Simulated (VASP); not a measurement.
Method: PBE GGA, VASP's PBE PAW potentials (set 64) (plane waves; VASP).

VASP ran on this input.

POSCAR:
```
AlB2
1
    1.5159870000    -2.6257660000     0.0000000000
    1.5159870000     2.6257660000     0.0000000000
    0.0000000000     0.0000000000     3.2837980000
Al B
1 2
Direct
  0.0000000000   0.0000000000   0.0000000000
  0.3333330000   0.6666670000   0.5000000000
  0.6666670000   0.3333330000   0.5000000000
```

INCAR:
```
SYSTEM = AlB2
PREC = Accurate
ENCUT = 400
EDIFF = 1E-6
NELM = 100
ALGO = Normal
LREAL = .FALSE.
LASPH = .TRUE.
ISMEAR = 0
SIGMA = 0.136
GGA = PE
LWAVE = .FALSE.
LCHARG = .FALSE.
ISIF = 2
```

### KPOINTS
```
Automatic mesh
0
Gamma
16 16 13
0 0 0
```

POTCAR, in this order: Al B (PBE.64 set). Program: vasp_std.

The resulting files:

### OSZICAR
```
       N       E                     dE             d eps       ncg     rms          rms(c)
DAV:   1    -0.900033734617E+00   -0.90003E+00   -0.33077E+03  3760   0.684E+02
DAV:   2    -0.185591207670E+02   -0.17659E+02   -0.16496E+02  4944   0.988E+01
DAV:   3    -0.187508722275E+02   -0.19175E+00   -0.18610E+00  4344   0.121E+01
DAV:   4    -0.187517186664E+02   -0.84644E-03   -0.83973E-03  5376   0.526E-01
DAV:   5    -0.187517193266E+02   -0.66013E-06   -0.66006E-06  4544   0.101E-02    0.535E+00
DAV:   6    -0.174630442957E+02    0.12887E+01   -0.28490E+00  3880   0.980E+00    0.248E+00
DAV:   7    -0.172807063968E+02    0.18234E+00   -0.90388E-01  4552   0.553E+00    0.868E-01
DAV:   8    -0.172783140029E+02    0.23924E-02   -0.12741E-02  3752   0.122E+00    0.170E-01
DAV:   9    -0.172781829178E+02    0.13109E-03   -0.10204E-03  4920   0.201E-01    0.687E-02
DAV:  10    -0.172781841297E+02   -0.12118E-05   -0.24225E-05  4408   0.430E-02    0.179E-02
DAV:  11    -0.172781846206E+02   -0.49096E-06   -0.16160E-06  4328   0.116E-02
   1 F= -.17278185E+02 E0= -.17276338E+02  d E =-.369326E-02
```

### OUTCAR
```
------------------------ aborting loop because EDIFF is reached ----------------------------------------
  FORCE on cell =-STRESS in cart. coord.  units (eV):
  Direction    XX          YY          ZZ          XY          YZ          ZX
  --------------------------------------------------------------------------------------
  Total       -0.7937773     -0.7937770      0.0019485      0.0000000     -0.0000000     -0.0000000
  in kB      -48.6464696    -48.6464508      0.1194116      0.0000000     -0.0000000     -0.0000000
  external PRESSURE =     -32.3911696 kB  Pullay stress =       0.0000000 kB
  volume of cell :       26.14
      direct lattice vectors                 reciprocal lattice vectors
     1.515987000 -2.625766000  0.000000000     0.329818132 -0.190420624  0.000000000
     1.515987000  2.625766000  0.000000000     0.329818132  0.190420624  0.000000000
     0.000000000  0.000000000  3.283798000     0.000000000  0.000000000  0.304525431
 POSITION                                       TOTAL-FORCE (eV/Angst)
 -----------------------------------------------------------------------------------
      0.00000      0.00000      0.00000         0.000000     -0.000000     -0.000000
      1.51599      0.87526      1.64190        -0.000000     -0.000000     -0.000000
      1.51599     -0.87526      1.64190         0.000000      0.000000      0.000000
 -----------------------------------------------------------------------------------
    total drift:                                0.000000     -0.000000      0.000000
  FREE ENERGIE OF THE ION-ELECTRON SYSTEM (eV)
  ---------------------------------------------------
  free  energy   TOTEN  =       -17.2781846206 eV

  energy  without entropy=      -17.2744913631  energy(sigma->0) =      -17.27633799
```
(Selected blocks of OUTCAR.)

At this cut-off the stress carries a Pulay error, which pulls relaxed volumes low.

The structure is a typed AlB2 crystal (P6/mmm). The cell was not relaxed at this level. The electron count is odd and the run is not spin-polarised, which forces a metal.
